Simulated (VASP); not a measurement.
The system is BaIrPt3.

```
Ir Ba Pt
1.0
     4.46032    0.00000    0.00000
     0.00000    4.46032    0.00000
     0.00000    0.00000    4.46032
Ir Ba Pt
1 1 3
Cartesian
  0.0000 0.0000 0.0000
  2.2302 2.2302 2.2302
  2.2302 0.0000 0.0000
  0.0000 2.2302 0.0000
  0.0000 0.0000 2.2302
```

The cell was built by a generator and needn't be a form met in nature.

Base run:

| Item | Value |
| --- | --- |
| Program | VASP 6.6.1 |
| Functional | r2SCAN |
| Potentials or basis | VASP PAW PBE potentials, release 64 (Ir, Ba_sv, Pt) |
| Cutoff | 520 eV |
| k mesh | 4 × 4 × 4 |
| Occupations | fermi-dirac, width 0.1 eV |
| Spin | no spin polarisation |

Its results: band gap on the k mesh none (metal or under the smearing width); pressure 72.6 GPa.

The run is repeated on the same cell with these changes: k mesh from 4 × 4 × 4 to 4 × 4 × 4, shifted. What comes out?

Band gap on the k mesh none (metal or under the smearing width); pressure 74.3 GPa.

Caveats: the pressure on the cell as given is tens of GPa; the PAW data sets were made with another functional, which shifts forces and pressure a little.

Run times: of two timed runs behind this (r2SCAN single point; inputs of 5 atoms), the shorter took 38 s of wall time and the longer 58 s, on one MPI rank of Intel Xeon 6975P-C (Granite Rapids). Launch command: `mpirun -np 1 vasp_std > vasp.out`. The hosts were shared, so the times are rough.
